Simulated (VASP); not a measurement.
CdS (relaxed from the wurtzite structure, space group P6_3mc) is relaxed at rising pressure, each step from the one before. Symmetry holds the space group, and other phases were not tried, though real CdS turns to rocksalt under pressure. Between 20 and 30 GPa the cell changes shape within the same space group: a shrinks sharply while c grows (c/a is 1.63 at 10 GPa and 1.91 at 30 GPa), so the rows at 30 and 45 GPa are a strongly distorted form, no longer ordinary wurtzite. The mesh follows the cell, and a change of mesh leaves a small step in the series.

Data:

```
CdS
1.0
    4.12823     0.00000     0.00000
   -2.06411     3.57515     0.00000
    0.00000     0.00000     6.73928
Cd S
2 2
Cartesian
  0.00000   2.38344   6.73822
  2.06412   1.19172   3.36858
  0.00000   2.38344   2.52830
  2.06412   1.19172   5.89794
```

The numbers are results of PBEsol GGA, VASP's PBE PAW potentials (set 64) (plane waves; VASP), not measurements. Settings: 500 eV cut-off, 6×6×4 Γ-centred mesh, Gaussian smearing of 0.050 eV (at 45 GPa first-order Methfessel–Paxton of 0.1 eV), potentials Cd S.

```
P (GPa)  V (Å³/atom)  H − H(0) (eV/atom)  space group   k-mesh
-------  -----------  ------------------  -----------  -------
0              24.87               0.000       P6_3mc    6×6×4
5                [?]                 [?]       P6_3mc    6×6×4
10             22.00               1.452       P6_3mc    7×7×4
20               [?]                 [?]       P6_3mc    7×7×4
30             18.62               3.980       P6_3mc    7×7×4
45             16.77               5.632       P6_3mc  11×11×5
```

### Question
Some entries are withheld; supply them.

### Answer

- 5, V (Å³/atom): 23.20
- 5, H − H(0) (eV/atom): 0.749
- 20, V (Å³/atom): 20.27
- 20, H − H(0) (eV/atom): 2.768

Pressures at which the relaxation failed are left out.

The structure was generated: CdS was put into the wurtzite type (P6_3mc), which is its known phase at ambient pressure (greenockite).
